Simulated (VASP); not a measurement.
Input:

```
CELL_PARAMETERS angstrom
      2.14283    -3.71148     0.00000
      2.14283     3.71148     0.00000
      0.00000     0.00000     7.06410
ATOMIC_POSITIONS crystal
  Cd 0.00000 0.00000 0.00000
  I  0.33333 0.66667 0.24294
  I  0.66667 0.33333 0.75706
```

Calculation: r2SCAN meta-GGA, VASP's PBE PAW potentials (set 64) (plane waves; VASP). Numerical set-up: 400 eV cut-off, 7×7×4 Γ-centred mesh, tetrahedra with Blöchl corrections, potentials Cd I.

Unless said otherwise, spin-orbit coupling is left out, though it shifts the bands of the heavy elements here.

Give the energies of bands 8 to 16 at the high-symmetry points, in eV from the valence-band maximum.

| band | Γ | M | K | A | L | H |
|---|---|---|---|---|---|---|
| 8 | -3.53 | -3.70 | -3.65 | -2.88 | -3.79 | -3.54 |
| 9 | -0.29 | -2.69 | -2.14 | -1.40 | -3.03 | -2.52 |
| 10 | -0.29 | -1.81 | -2.14 | -0.38 | -1.29 | -2.52 |
| 11 | -0.18 | -1.44 | -1.87 | -0.38 | -1.19 | -2.14 |
| 12 | -0.12 | -0.59 | -0.93 | -0.02 | -0.45 | -0.29 |
| 13 | -0.12 | -0.14 | -0.93 | -0.02 | -0.37 | -0.29 |
| 14 | 3.02 | 3.02 | 3.19 | 3.96 | 2.82 | 3.81 |
| 15 | 5.07 | 5.62 | 7.56 | 5.11 | 5.53 | 6.19 |
| 16 | 6.87 | 6.51 | 7.56 | 6.70 | 6.45 | 6.19 |

The gap is indirect, 2.82 eV, from the valence maximum at (0.14, 0.00, 0.25) to the conduction minimum at L.

The compound is CdI2 in the 1T layered structure. It was relaxed first, which changed the volume by +5 %.
